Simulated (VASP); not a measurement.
# SrO (I4/mmm) in VASP: single point with LDA

Aim: the single point of SrO with LDA.

Everything below comes from runs of VASP 6.6.1. Logs are shortened: lines on timing, memory, paths and dates and some standing lists are left out, and cuts for length are marked.

### 1 The structure

It takes space group I4/mmm (No. 139, tetragonal). The conventional cell has a = 3.642 Å, b = 3.642 Å, c = 5.023 Å, α = 90.00°, β = 90.00°, γ = 90.00°. O (site symmetry 4/mmm) is surrounded by 6 Sr at 2.51 to 2.58 Å. Around Sr (site symmetry 4/mmm) lie 6 O at 2.51 to 2.58 Å.

The cell was built by a generator and needn't be a form met in nature.

### 2 Single point, LDA

INCAR reads:

```
PREC     = Accurate       # precision mode
ENCUT    = 520            # plane-wave cutoff, eV
EDIFF    = 1E-7           # SCF threshold, eV
ISMEAR   = 0              # smearing method
SIGMA    = 0.01           # smearing width, eV
LREAL    = F              # projectors in reciprocal space
LASPH    = T              # aspherical terms in the spheres
NELM     = 60             # most SCF steps
ALGO     = Normal         # electronic algorithm
ISIF     = 2              # what is computed and relaxed
LWAVE    = F              # write WAVECAR
LCHARG   = T              # write CHGCAR
LELF     = T              # ELF
LVHAR    = T            
NBANDS   = 24             # bands
```

KPOINTS reads:

```
regular mesh
0
Gamma
  8 8 6
```

POSCAR reads:

```
SrO
1.0
    3.6420000000      0.0000000000      0.0000000000
    0.0000000000      3.6420000000      0.0000000000
    0.0000000000      0.0000000000      5.0230014214
O Sr
2 2
Direct
    0.0000000000      0.0000000000      0.0000000000
    0.5000000000      0.5000000000      0.5000000000
    0.5000000000      0.5000000000      0.0000000000
    0.0000000000      0.0000000000      0.5000000000
```

Potentials or basis: VASP PAW LDA potentials, release 64 (O, Sr_sv).

Run with:

```bash
$ cat potpaw_LDA.64/O/POTCAR potpaw_LDA.64/Sr_sv/POTCAR > POTCAR
$ mpirun -np 1 vasp_std > vasp.out
```

OUTCAR:

```text
PREC = Accurate
   ENCUT = 520
   EDIFF = 1E-7
   ISMEAR = 0
   LREAL = F
   LASPH = T
   NELM = 60
   ISIF = 2

 ion  position               nearest neighbor table
   1  0.000  0.000  0.000-   4 2.51   4 2.51   3 2.58   3 2.58   3 2.58   3 2.58
   2  0.500  0.500  0.500-   3 2.51   3 2.51   4 2.58   4 2.58   4 2.58   4 2.58
   3  0.500  0.500  0.000-   2 2.51   2 2.51   1 2.58   1 2.58   1 2.58   1 2.58   4 3.60   4 3.60
                             4 3.60   4 3.60   4 3.60   4 3.60   4 3.60   4 3.60
   4  0.000  0.000  0.500-   1 2.51   1 2.51   2 2.58   2 2.58   2 2.58   2 2.58   3 3.60   3 3.60
                             3 3.60   3 3.60   3 3.60   3 3.60   3 3.60   3 3.60

  LATTYP: Found a simple tetragonal cell.
 ALAT       =     3.6420000000
 C/A-ratio  =     1.3791876500

  Lattice vectors:

 A1 = (   3.6420000000,   0.0000000000,   0.0000000000)
 A2 = (   0.0000000000,   3.6420000000,   0.0000000000)
 A3 = (   0.0000000000,   0.0000000000,   5.0230014214)

Analysis of symmetry for initial positions (statically):
=====================================================================
 Subroutine PRICEL returns following result:

  LATTYP: Found a body centered tetragonal cell.
 ALAT       =     3.6420000000
 C/A-ratio  =     1.3791876500

  Lattice vectors:

 A1 = (  -1.8210000000,  -1.8210000000,  -2.5115007107)
 A2 = (   1.8210000000,   1.8210000000,  -2.5115007107)
 A3 = (   1.8210000000,  -1.8210000000,   2.5115007107)

   2 primitive cells build up your supercell.

 Routine SETGRP: Setting up the symmetry group for a
 simple tetragonal supercell.

 Subroutine GETGRP returns: Found 16 space group operations
 (whereof 16 operations were pure point group operations)
 out of a pool of 16 trial point group operations.

The static configuration has the point symmetry D_4h.

Analysis of symmetry for dynamics (positions and initial velocities):
=====================================================================
 Subroutine PRICEL returns following result:

  LATTYP: Found a body centered tetragonal cell.
 ALAT       =     3.6420000000
 C/A-ratio  =     1.3791876500

  Lattice vectors:

 A1 = (  -1.8210000000,  -1.8210000000,  -2.5115007107)
 A2 = (   1.8210000000,   1.8210000000,  -2.5115007107)
 A3 = (   1.8210000000,  -1.8210000000,   2.5115007107)

   2 primitive cells build up your supercell.

 Routine SETGRP: Setting up the symmetry group for a
[... 99 lines left out ...]
   ICHARG =      2    charge: 1-file 2-atom 10-const
   ISPIN  =      1    spin polarized calculation?
   LNONCOLLINEAR =      F non collinear calculations
   LSORBIT =      F    spin-orbit coupling
   LASPH  =      T    aspherical Exc in radial PAW
   ENCUT  =  520.0 eV  38.22 Ry    6.18 a.u.   6.77  6.77  9.34*2*pi/ulx,y,z
   NELM   =     60;   NELMIN=  2; NELMDL= -5     # of ELM steps
   EDIFF  = 0.1E-06   stopping-criterion for ELM
   LREAL  =      F    real-space projection
   EDIFFG = 0.1E-05   stopping-criterion for IOM
   NSW    =      0    number of steps for IOM
   IBRION =     -1    ionic relax: 0-MD 1-quasi-New 2-CG
   NFREE  =      0    steps in history (QN), initial steepest desc. (CG)
   ISIF   =      2    stress and relaxation
   ISYM   =      2    0-nonsym 1-usesym 2-fastsym
   POTIM  = 0.5000    time-step for ionic-motion
   TEBEG  =    0.0;   TEEND  =   0.0 temperature during run
   PSTRESS=    0.0 pullay stress
   NELECT =      32.0000    total number of electrons
   NUPDOWN=      -1.0000    fix difference up-down
   EMIN   =  10.00;   EMAX   =-10.00  energy-range for DOS
   EFERMI =   0.00;   METHOD = LEGACY
   ISMEAR =     0;   SIGMA  =   0.01  broadening in eV -4-tet -1-fermi 0-gaus
   EFERMI_NEDOS =   21; number of points for ismear=-14 and -15
   IALGO  =     38    algorithm
   IMIX   =      4    mixing-type and parameters
     AMIX     =   0.40;   BMIX     =  1.00
     AMIX_MAG =   1.60;   BMIX_MAG =  1.00
  volume/ion in A,a.u.               =      16.66       112.40
  Fermi-wavevector in a.u.,A,eV,Ry     =   1.282066  2.422754 22.363809  1.643694
  Thomas-Fermi vector in A             =   2.414399
   LORBIT       =      0    0 simple, 1 ext, 2 COOP (PROOUT), +10 PAW based schemes
   GGA     = CA    functional components
   LHFCALC =     F    Hartree Fock is set to
   AEXX    =    0.0000 exact exchange contribution
   IVDW    =     0    specifies the selected vdW correction
   LEPSILON=     F    determine dielectric tensor
   LRPA    =     F    only Hartree local field effects (RPA)
 non-spin polarized calculation
 Gauss-broadening in eV      SIGMA  =   0.01
  energy-cutoff  :      520.00
  volume of cell :       66.63
 maximum number of plane-waves:      1835
 NGX is ok and might be reduce to    28
   NGX = 13   NGY = 13   NGZ = 19

 number of electron      32.0000006 magnetization

 Free energy of the ion-electron system (eV)
  ---------------------------------------------------
  ext. energy  EPLUGINS =         0.00000000
  ---------------------------------------------------
  free energy    TOTEN  =       -26.75658771 eV

  energy without entropy =      -26.75658771  energy(sigma->0) =      -26.75658771

 E-fermi :   1.6617     XC(G=0): -10.6209

 val. band max:        1.5133932811   @ k =   0.0000   0.0000   0.0000
 cond. band min:       4.4640827068   @ k =   0.0000   0.0000   0.0000
 fundamental gap:      2.9506894257
 Fermi energy:         1.6616897433

 k-point     1 :       0.0000    0.0000    0.0000
  band No.  band energies     occupation
      1     -30.5730      2.00000
      2     -30.3584      2.00000
      3     -13.3464      2.00000
      4     -13.3452      2.00000
      5     -13.3293      2.00000
      6     -12.7196      2.00000
[... 637 lines left out ...]
     23      10.6945      0.00000
     24      10.6945      0.00000

 [... further k-points ...]
[... 5 lines left out ...]
  --------------------------------------------------------------------------------------
  -------------------------------------------------------------------------------------
  Total       -1.1999278     -1.1999278      0.3788293      0.0000000     -0.0000000      0.0000000
  in kB      -28.8550964    -28.8550964      9.1098451      0.0000000     -0.0000000      0.0000000
  external PRESSURE =     -16.2001159 kB  Pullay stress =       0.0000000 kB

 VOLUME and BASIS-vectors are now :
 -----------------------------------------------------------------------------
  energy-cutoff  :      520.00
  volume of cell :       66.63
      direct lattice vectors                 reciprocal lattice vectors
     3.642000000  0.000000000  0.000000000     0.274574410  0.000000000  0.000000000
     0.000000000  3.642000000  0.000000000     0.000000000  0.274574410  0.000000000
     0.000000000  0.000000000  5.023001421     0.000000000  0.000000000  0.199084156

 POSITION                                       TOTAL-FORCE (eV/Angst)
 -----------------------------------------------------------------------------------
      0.00000      0.00000      0.00000         0.000000      0.000000      0.000000
      1.82100      1.82100      2.51150         0.000000      0.000000     -0.000000
      1.82100      1.82100      0.00000        -0.000000     -0.000000      0.000000
      0.00000      0.00000      2.51150         0.000000      0.000000      0.000000
 -----------------------------------------------------------------------------------
    total drift:                                0.000000      0.000000      0.000000

  FREE ENERGIE OF THE ION-ELECTRON SYSTEM (eV)
  ---------------------------------------------------
  free  energy   TOTEN  =       -26.7565877110 eV

  energy  without entropy=      -26.7565877110  energy(sigma->0) =      -26.75658771
```

OSZICAR:

```text
N       E                     dE             d eps       ncg     rms          rms(c)
DAV:   1     0.170812620794E+03    0.17081E+03   -0.16171E+04  2880   0.128E+03
DAV:   2    -0.209803659522E+02   -0.19179E+03   -0.17846E+03  3960   0.287E+02
DAV:   3    -0.308568663190E+02   -0.98765E+01   -0.98036E+01  4440   0.582E+01
DAV:   4    -0.311411461583E+02   -0.28428E+00   -0.28419E+00  3856   0.747E+00
DAV:   5    -0.311431523945E+02   -0.20062E-02   -0.20062E-02  3992   0.743E-01    0.254E+01
DAV:   6    -0.270667801806E+02    0.40764E+01   -0.19908E+01  3456   0.244E+01    0.316E+01
DAV:   7    -0.268986408999E+02    0.16814E+00   -0.16319E+00  3792   0.693E+00    0.203E+01
DAV:   8    -0.267812091185E+02    0.11743E+00   -0.75231E-01  3088   0.541E+00    0.296E+00
DAV:   9    -0.267558732258E+02    0.25336E-01   -0.84031E-02  3920   0.189E+00    0.659E-01
DAV:  10    -0.267568679521E+02   -0.99473E-03   -0.75489E-03  3616   0.504E-01    0.265E-01
DAV:  11    -0.267565619347E+02    0.30602E-03   -0.17294E-03  3872   0.243E-01    0.897E-02
DAV:  12    -0.267565947097E+02   -0.32775E-04   -0.18537E-04  3776   0.701E-02    0.366E-02
DAV:  13    -0.267565880042E+02    0.67055E-05   -0.14909E-05  3608   0.245E-02    0.203E-02
DAV:  14    -0.267565878237E+02    0.18053E-06   -0.22869E-06  3720   0.874E-03    0.378E-03
DAV:  15    -0.267565877035E+02    0.12019E-06   -0.52692E-07  3248   0.435E-03    0.967E-04
DAV:  16    -0.267565877110E+02   -0.75515E-08   -0.74390E-08  1808   0.164E-03
   1 F= -.26756588E+02 E0= -.26756588E+02  d E =-.454719-100
```

stdout:

```text
POSCAR found type information on POSCAR O Sr
 POSCAR found :  2 types and       4 ions
 scaLAPACK will be used
 LDA part: xc-table for (Slater(with rela. corr.)+CA(PZ))
 , standard interpolation
 POSCAR, INCAR and KPOINTS ok, starting setup
 FFT: planning ... GRIDC
 FFT: planning ... GRID_SOFT
 FFT: planning ... GRID
 WAVECAR not read
 entering main loop
```

Wall time 47 s (1 thread of Intel Xeon 6975P-C (Granite Rapids), shared host); peak memory 0.2 GiB.

Results:

```yaml
Free_energy: -26.7566 eV
Pressure: -1.6 GPa
Band_gap_on_the_k_mesh: 2.95 eV
```
